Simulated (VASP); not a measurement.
Method: MS2 meta-GGA, VASP's PBE PAW potentials (set 64) (plane waves; VASP).

Input for VASP

**KPOINTS_OPT**
```
k-points along high-symmetry lines
10
Line-mode
Reciprocal
  0.000000   0.000000   0.000000 ! GAMMA
  0.500000   0.000000   0.500000 ! X

  0.500000   0.000000   0.500000 ! X
  0.625000   0.250000   0.625000 ! U

  0.375000   0.375000   0.750000 ! K
  0.000000   0.000000   0.000000 ! GAMMA

  0.000000   0.000000   0.000000 ! GAMMA
  0.500000   0.500000   0.500000 ! L

  0.500000   0.500000   0.500000 ! L
  0.500000   0.250000   0.750000 ! W

  0.500000   0.250000   0.750000 ! W
  0.500000   0.000000   0.500000 ! X
```

**POSCAR**
```
Sn
1.0
  0.0000000000   3.2611730880   3.2611730880
  3.2611730880   0.0000000000   3.2611730880
  3.2611730880   3.2611730880   0.0000000000
Sn
2
Cart
  0.0000000000   0.0000000000   0.0000000000
  1.6305865440   1.6305865440   1.6305865440
```

INCAR:
```
SYSTEM = Sn
PREC = Accurate
ENCUT = 520
EDIFF = 1E-7
NELM = 100
ALGO = Normal
LREAL = .FALSE.
LASPH = .TRUE.
ISMEAR = -5
METAGGA = MS2
LMIXTAU = .TRUE.
LMAXMIX = 4
LWAVE = .FALSE.
LCHARG = .FALSE.
LORBIT = 11
NEDOS = 601
ISIF = 2
```

KPOINTS:
```
Automatic mesh
0
Gamma
11 11 11
0 0 0
```

POTCAR, in this order: Sn_d (PBE.64 set). Program: vasp_std.

Output

OSZICAR:
```
       N       E                     dE             d eps       ncg     rms          rms(c)
DAV:   1     0.193896303114E+03    0.19390E+03   -0.13663E+04  2028   0.199E+03
DAV:   2     0.494078420174E+01   -0.18896E+03   -0.18726E+03  2018   0.414E+02
DAV:   3    -0.120662393921E+02   -0.17007E+02   -0.16903E+02  2302   0.136E+02
DAV:   4    -0.125950005295E+02   -0.52876E+00   -0.52840E+00  2306   0.270E+01
DAV:   5    -0.126160412048E+02   -0.21041E-01   -0.21040E-01  2754   0.490E+00    0.797E+00
DAV:   6    -0.430457458599E+00    0.12186E+02   -0.11414E+01  2048   0.550E+01    0.385E+00
DAV:   7    -0.119628678909E+01   -0.76583E+00   -0.39796E+00  2078   0.322E+01    0.235E+00
DAV:   8    -0.656322607299E+00    0.53996E+00   -0.57768E-01  2016   0.806E+00    0.116E+00
DAV:   9    -0.745019548127E+00   -0.88697E-01   -0.18044E-01  2016   0.378E+00    0.306E-01
DAV:  10    -0.638050444400E+00    0.10697E+00   -0.12692E-01  2016   0.348E+00    0.121E-01
DAV:  11    -0.634494619767E+00    0.35558E-02   -0.89102E-02  2032   0.339E+00    0.207E-01
DAV:  12    -0.639408683614E+00   -0.49141E-02   -0.24316E-02  2066   0.170E+00    0.491E-02
DAV:  13    -0.639600811651E+00   -0.19213E-03   -0.28215E-03  2208   0.607E-01    0.428E-02
DAV:  14    -0.639496928789E+00    0.10388E-03   -0.19190E-04  2108   0.128E-01    0.995E-03
DAV:  15    -0.639453210681E+00    0.43718E-04   -0.22131E-05  2264   0.568E-02    0.719E-03
DAV:  16    -0.639462799948E+00   -0.95893E-05   -0.15286E-05  2032   0.397E-02    0.449E-03
DAV:  17    -0.639413886362E+00    0.48914E-04   -0.45755E-05  2214   0.734E-02    0.835E-03
DAV:  18    -0.639416262694E+00   -0.23763E-05   -0.76203E-07  2094   0.827E-03    0.683E-03
DAV:  19    -0.639416593432E+00   -0.33074E-06   -0.32168E-08  1228   0.197E-03    0.647E-03
DAV:  20    -0.639411560579E+00    0.50329E-05   -0.55932E-07  2294   0.127E-02    0.488E-03
DAV:  21    -0.639418580631E+00   -0.70201E-05   -0.48042E-07  1568   0.947E-03    0.271E-03
DAV:  22    -0.639418088243E+00    0.49239E-06   -0.20095E-08  1008   0.199E-03    0.241E-03
DAV:  23    -0.639420730783E+00   -0.26425E-05   -0.11018E-07  1558   0.380E-03    0.147E-03
DAV:  24    -0.639420650664E+00    0.80119E-07   -0.10290E-08  1008   0.168E-03
   1 F= -.63942065E+00 E0= -.63942065E+00  d E =0.000000E+00
       N       E                     dE             ncg
       N       E                     dE             ncg
```

OUTCAR:
```
------------------------ aborting loop because EDIFF is reached ----------------------------------------
  FORCE on cell =-STRESS in cart. coord.  units (eV):
  Direction    XX          YY          ZZ          XY          YZ          ZX
  --------------------------------------------------------------------------------------
  Total       -0.0038628     -0.0038628     -0.0038628      0.0000000      0.0000000     -0.0000000
  in kB       -0.0892208     -0.0892208     -0.0892208      0.0000000      0.0000000     -0.0000000
  external PRESSURE =      -0.0892208 kB  Pullay stress =       0.0000000 kB
  volume of cell :       69.37
      direct lattice vectors                 reciprocal lattice vectors
     0.000000000  3.261173088  3.261173088    -0.153319062  0.153319062  0.153319062
     3.261173088  0.000000000  3.261173088     0.153319062 -0.153319062  0.153319062
     3.261173088  3.261173088  0.000000000     0.153319062  0.153319062 -0.153319062
 POSITION                                       TOTAL-FORCE (eV/Angst)
 -----------------------------------------------------------------------------------
      0.00000      0.00000      0.00000         0.000000      0.000000      0.000000
      1.63059      1.63059      1.63059        -0.000000     -0.000000     -0.000000
 -----------------------------------------------------------------------------------
    total drift:                                0.000000      0.000000      0.000000
  FREE ENERGIE OF THE ION-ELECTRON SYSTEM (eV)
  ---------------------------------------------------
  free  energy   TOTEN  =        -0.6394206507 eV

  energy  without entropy=       -0.6394206507  energy(sigma->0) =       -0.63942065

 total charge

# of ion       s       p       d       tot
------------------------------------------
    1        1.219   1.338   9.980  12.537
    2        1.219   1.338   9.980  12.537
--------------------------------------------------
tot          2.438   2.676  19.960  25.075
```
(Selected blocks of OUTCAR.)

For a metal the tetrahedron method with Blöchl corrections gives inexact stress and forces.

The compound is Sn in the diamond structure, grey tin, stable below 13 °C. It was relaxed first.
